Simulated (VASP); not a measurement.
Data:

```xyz
3
Lattice="1.4982 -2.5949 0.0000 1.4982 2.5949 0.0000 0.0000 0.0000 3.2663" Properties=species:S:1:pos:R:3 pbc="T T T"
Al     0.0000     0.0000     3.2663
B      1.4982     0.8650     1.6332
B      1.4982    -0.8650     1.6332
```

These are revTPSS meta-GGA, VASP's PBE PAW potentials (set 64) (plane waves; VASP 6.6.1) values and carry that method's errors. Settings: 520 eV cut-off, 13×13×11 Γ-centred mesh, tetrahedra with Blöchl corrections, potentials Al B.

Q: Give the energies of bands 2 to 7 at the high-symmetry points, in eV from the Fermi level.

A: 
| band | Γ | M | K | A | L | H |
|---|---|---|---|---|---|---|
| 2 | -5.34 | -11.34 | -10.19 | -11.52 | -9.83 | -8.60 |
| 3 | -1.66 | -4.75 | -9.54 | -0.99 | -7.07 | -8.31 |
| 4 | -1.66 | -1.54 | 0.18 | -0.99 | -5.21 | -5.36 |
| 5 | -0.83 | 0.99 | 0.18 | 4.49 | -4.07 | -5.36 |
| 6 | 3.40 | 1.15 | 4.14 | 4.49 | 3.58 | -1.66 |
| 7 | 3.40 | 3.22 | 4.14 | 6.47 | 4.77 | 8.93 |

It has no gap at this level: it comes out as a metal or semimetal.

The compound is AlB2 in the AlB2 type structure. It was relaxed first. The electron count is odd and the run is not spin-polarised, which forces a metal.
